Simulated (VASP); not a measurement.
# YAlGe (P1) in VASP: single point with r2SCAN

Aim: the single point of YAlGe with r2SCAN.

Program: VASP 6.6.1. These are calculated values, not measurements. Logs are shortened: lines on timing, memory, paths and dates and some standing lists are left out, and cuts for length are marked.

## Step 1: The cell of the first run

The typed cell holds 6 atoms: a = 4.097 Å, b = 5.784 Å, c = 5.855 Å, α = 89.70°, β = 87.69°, γ = 67.43°.

## Step 2: Single point, r2SCAN

The input, POSCAR:

```
YAlGe
1.0
    4.0951412500     -0.0664469600     -0.0828058800
    2.1332046200     -5.3761462100     -0.0144414700
    0.1178516900      0.0297750700     -5.8536207300
Y Ge Al
2 2 2
Direct
    0.2727120000      0.3972350000      0.7792790000
    0.6911770000      0.6188830000      0.2479620000
    0.5744410000      0.8109400000      0.7476010000
    0.3671390000      0.1929120000      0.2612560000
    0.9873570000      0.0138550000      0.0094470000
    0.0380470000      0.9720370000      0.4996130000
```

The input, INCAR.step1:

```
PREC     = Accurate       # precision mode
ENCUT    = 550            # plane-wave cutoff, eV
ISMEAR   = -1             # smearing method
SIGMA    = 0.1            # smearing width, eV
LREAL    = False          # projectors in reciprocal space
LASPH    = True           # aspherical terms in the spheres
NELM     = 120            # most SCF steps
NBANDS   = 37             # bands
GGA      = PE             # functional
ALGO     = Normal         # electronic algorithm
EDIFF    = 1E-5           # SCF threshold, eV
LWAVE    = True           # write WAVECAR
LCHARG   = False          # write CHGCAR
GGA_COMPAT= False
```

The input, INCAR.step2:

```
PREC     = Accurate       # precision mode
ENCUT    = 550            # plane-wave cutoff, eV
EDIFF    = 1E-6           # SCF threshold, eV
ISMEAR   = -1             # smearing method
SIGMA    = 0.1            # smearing width, eV
LREAL    = False          # projectors in reciprocal space
LASPH    = True           # aspherical terms in the spheres
NELM     = 120            # most SCF steps
ALGO     = Normal         # electronic algorithm
ISIF     = 2              # what is computed and relaxed
LWAVE    = False          # write WAVECAR
LCHARG   = False          # write CHGCAR
METAGGA  = R2SCAN         # meta-GGA
LMIXTAU  = True         
NBANDS   = 37             # bands
ISTART   = 1            
GGA_COMPAT= False
```

The input, KPOINTS:

```
Automatic mesh
0
Gamma
  5 4 3
  0.5 0.5 0.5
```

Potentials or basis: VASP PAW PBE potentials, release 64 (Y_sv, Ge_d, Al).

Command:

```console
$ cat potpaw_PBE.64/Y_sv/POTCAR potpaw_PBE.64/Ge_d/POTCAR potpaw_PBE.64/Al/POTCAR > POTCAR
$ cp INCAR.step1 INCAR
$ mpirun -np 1 vasp_std > vasp.out
$ cp INCAR.step2 INCAR
$ mpirun -np 1 vasp_std > vasp.out
```

OUTCAR:

```text
PREC = Accurate
   ENCUT = 550
   EDIFF = 1E-6
   ISMEAR = -1
   LREAL = False
   LASPH = True
   NELM = 120
   ISIF = 2
   METAGGA = R2SCAN
   ISTART = 1

 ion  position               nearest neighbor table
   1  0.273  0.397  0.779-   3 2.95   4 3.04   3 3.09   3 3.14   5 3.15   4 3.22   5 3.26   6 3.41
                             2 3.47   6 3.50   6 3.50   5 3.55   2 3.77   2 3.90   2 3.93
   2  0.691  0.619  0.248-   4 2.92   6 3.00   4 3.07   3 3.09   3 3.12   4 3.22   5 3.26   5 3.27
                             6 3.28   1 3.47   5 3.51   1 3.77   6 3.77   1 3.90   1 3.93
   3  0.574  0.811  0.748-   6 2.54   5 2.66   6 2.78   5 2.89   1 2.95   2 3.09   1 3.09   2 3.12
                             1 3.14
   4  0.367  0.193  0.261-   6 2.56   5 2.67   5 2.72   2 2.92   6 2.95   1 3.04   2 3.07   1 3.22
                             2 3.22
   5  0.987  0.014  0.009-   3 2.66   4 2.67   4 2.72   6 2.89   3 2.89   6 2.99   1 3.15   2 3.26
                             1 3.26   2 3.27   2 3.51   1 3.55
   6  0.038  0.972  0.500-   3 2.54   4 2.56   3 2.78   5 2.89   4 2.95   5 2.99   2 3.00   2 3.28
                             1 3.41   1 3.50   1 3.50   2 3.77

  Warning from LATTYP: Got some problem with cell dimensions!
  Tried to take original basis but could not verify dimensions!
  LATTYP: Found a triclinic cell.
 ALAT       =     4.0965172854
 B/A-ratio  =     1.3819024123
 C/A-ratio  =     1.4292342189
 COS(alpha) =     0.0238198059
 COS(beta)  =     0.0402489071
 COS(gamma) =     0.3314853519

  Lattice vectors:

 A1 = (  -4.0951412500,   0.0664469600,   0.0828058800)
 A2 = (  -1.9619366300,  -5.3096992500,   0.0683644100)
 A3 = (  -0.1178516900,  -0.0297750700,   5.8536207300)

Analysis of symmetry for initial positions (statically):
=====================================================================
 Subroutine PRICEL returns:
 Original cell was already a primitive cell.

 Routine SETGRP: Setting up the symmetry group for a
 triclinic supercell.

 Subroutine GETGRP returns: Found  1 space group operations
 (whereof  1 operations were pure point group operations)
 out of a pool of  2 trial point group operations.

The static configuration has the point symmetry C_1 .

Analysis of symmetry for dynamics (positions and initial velocities):
=====================================================================
 Subroutine PRICEL returns:
 Original cell was already a primitive cell.

 Routine SETGRP: Setting up the symmetry group for a
 triclinic supercell.

[... 114 lines left out ...]
   EDIFFG = 0.1E-04   stopping-criterion for IOM
   NSW    =      0    number of steps for IOM
   IBRION =     -1    ionic relax: 0-MD 1-quasi-New 2-CG
   NFREE  =      0    steps in history (QN), initial steepest desc. (CG)
   ISIF   =      2    stress and relaxation
   ISYM   =      2    0-nonsym 1-usesym 2-fastsym
   POTIM  = 0.5000    time-step for ionic-motion
   TEBEG  =    0.0;   TEEND  =   0.0 temperature during run
   PSTRESS=    0.0 pullay stress
   NELECT =      56.0000    total number of electrons
   NUPDOWN=      -1.0000    fix difference up-down
   EMIN   =  10.00;   EMAX   =-10.00  energy-range for DOS
   EFERMI =   0.00;   METHOD = LEGACY
   ISMEAR =    -1;   SIGMA  =   0.10  broadening in eV -4-tet -1-fermi 0-gaus
   EFERMI_NEDOS =   21; number of points for ismear=-14 and -15
   IALGO  =     38    algorithm
   IMIX   =      4    mixing-type and parameters
     AMIX     =   0.40;   BMIX     =  1.00
     AMIX_MAG =   1.60;   BMIX_MAG =  1.00
  volume/ion in A,a.u.               =      21.33       143.95
  Fermi-wavevector in a.u.,A,eV,Ry     =   1.242837  2.348622 21.016157  1.544644
  Thomas-Fermi vector in A             =   2.377174
   LORBIT       =      0    0 simple, 1 ext, 2 COOP (PROOUT), +10 PAW based schemes
   METAGGA = R2SCAN    functional components
   LHFCALC =     F    Hartree Fock is set to
   AEXX    =    0.0000 exact exchange contribution
   IVDW    =     0    specifies the selected vdW correction
   LEPSILON=     F    determine dielectric tensor
   LRPA    =     F    only Hartree local field effects (RPA)
 non-spin polarized calculation
  energy-cutoff  :      550.00
  volume of cell :      127.99
 maximum number of plane-waves:      3762
   NGX = 15   NGY = 23   NGZ = 23

 number of electron      56.0000013 magnetization

 Free energy of the ion-electron system (eV)
  ---------------------------------------------------
  ext. energy  EPLUGINS =         0.00000000
  ---------------------------------------------------
  free energy    TOTEN  =       -85.74553114 eV

  energy without entropy =      -85.70501011  energy(sigma->0) =      -85.72527062

 E-fermi :   5.7260     XC(G=0): -11.1437

 val. band max:        5.6113464940   @ k =   0.1000  -0.1250   0.1667
 cond. band min:       5.7485546060   @ k =  -0.1000   0.3750   0.5000
 fundamental gap:      0.1372081120
 Fermi energy:         5.7259694214

 k-point     1 :       0.1000    0.1250    0.1667
  band No.  band energies     occupation
      1     -38.6007      2.00000
      2     -38.4821      2.00000
      3     -19.1629      2.00000
      4     -19.1578      2.00000
      5     -19.1481      2.00000
      6     -19.1191      2.00000
[... 949 lines left out ...]
     36       9.5655      0.00000
     37      10.1944      0.00000

 [... further k-points ...]

------------------------ aborting loop because EDIFF is reached ----------------------------------------

  FORCE on cell =-STRESS in cart. coord.  units (eV):
  Direction    XX          YY          ZZ          XY          YZ          ZX
  --------------------------------------------------------------------------------------
  -------------------------------------------------------------------------------------
  Total       -1.9829168     -2.9168327     -1.9117088      1.9392021     -0.0427706      1.1355167
  in kB      -24.8224782    -36.5133912    -23.9310851     24.2752511     -0.5354090     14.2145853
  external PRESSURE =     -28.4223182 kB  Pullay stress =       0.0000000 kB

 VOLUME and BASIS-vectors are now :
 -----------------------------------------------------------------------------
  energy-cutoff  :      550.00
  volume of cell :      127.99
      direct lattice vectors                 reciprocal lattice vectors
     4.095141250 -0.066446960 -0.082805880     0.245884785  0.097550156  0.005446629
     2.133204620 -5.376146210 -0.014441470    -0.003058257 -0.187217610 -0.001013875
     0.117851690  0.029775070 -5.853620730    -0.003470765 -0.000918069 -0.170908984

 POSITION                                       TOTAL-FORCE (eV/Angst)
 -----------------------------------------------------------------------------------
      2.05602     -2.13051     -4.58992         0.422978      0.387161      0.956407
      4.17989     -3.36575     -1.51765        -0.336179      0.114778     -0.189746
      4.17042     -4.37564     -4.43545         0.532597      0.414791     -0.373496
      1.94580     -1.05374     -1.56248         0.925820     -0.557751     -0.122017
      4.07404     -0.13981     -0.13726        -0.401212      0.224044      0.031760
      2.28824     -5.21347     -2.94173        -1.144003     -0.583024     -0.302909
 -----------------------------------------------------------------------------------
    total drift:                                0.001449     -0.002258      0.003218

  FREE ENERGIE OF THE ION-ELECTRON SYSTEM (eV)
  ---------------------------------------------------
  free  energy   TOTEN  =       -85.7455311385 eV

  energy  without entropy=      -85.7050101066  energy(sigma->0) =      -85.72527062
```

OUTCAR.step1:

```text
PREC = Accurate
   ENCUT = 550
   ISMEAR = -1
   LREAL = False
   LASPH = True
   NELM = 120
[... 1207 lines left out ...]
      1.94580     -1.05374     -1.56248         0.940297     -0.577434     -0.134977
      4.07404     -0.13981     -0.13726        -0.416713      0.203566      0.055260
      2.28824     -5.21347     -2.94173        -1.162679     -0.518265     -0.269524
 -----------------------------------------------------------------------------------
    total drift:                                0.000034      0.000834     -0.000506

  FREE ENERGIE OF THE ION-ELECTRON SYSTEM (eV)
  ---------------------------------------------------
  free  energy   TOTEN  =       -33.0206978840 eV

  energy  without entropy=      -32.9738097199  energy(sigma->0) =      -32.99725380
```

It took 9.6 min on 1 thread of Intel Xeon 8481C, shared host; peak memory 0.38 GiB.

Results:

```yaml
Free_energy: -85.7455 eV
Pressure: -2.8 GPa
Largest_force: 1.319 eV/Å
Band_gap_on_the_k_mesh: zero (bands 28 and 29 overlap by 1.06 eV)
```

Forces in eV/Å, atoms in the order of the input:
```
Y    0.423  0.387  0.956
Y   -0.336  0.115 -0.190
Ge   0.533  0.415 -0.373
Ge   0.926 -0.558 -0.122
Al  -0.401  0.224  0.032
Al  -1.144 -0.583 -0.303
```

Levels at points of the mesh, in eV from the Fermi level:
| k point | band 24 | band 25 | band 26 | band 27 | band 28 | band 29 | band 30 | band 31 | band 32 | band 33 |
| --- | --- | --- | --- | --- | --- | --- | --- | --- | --- | --- |
| (0.10, 0.12, 0.17) | -2.63 | -2.26 | -1.86 | -1.33 | -0.51 | 0.84 | 0.97 | 2.13 | 2.30 | 2.61 |

Caveat: the PAW data sets were made with another functional, which shifts forces and pressure a little.

The gap in the log of VASP goes by the Fermi energy; the results here count the filled bands.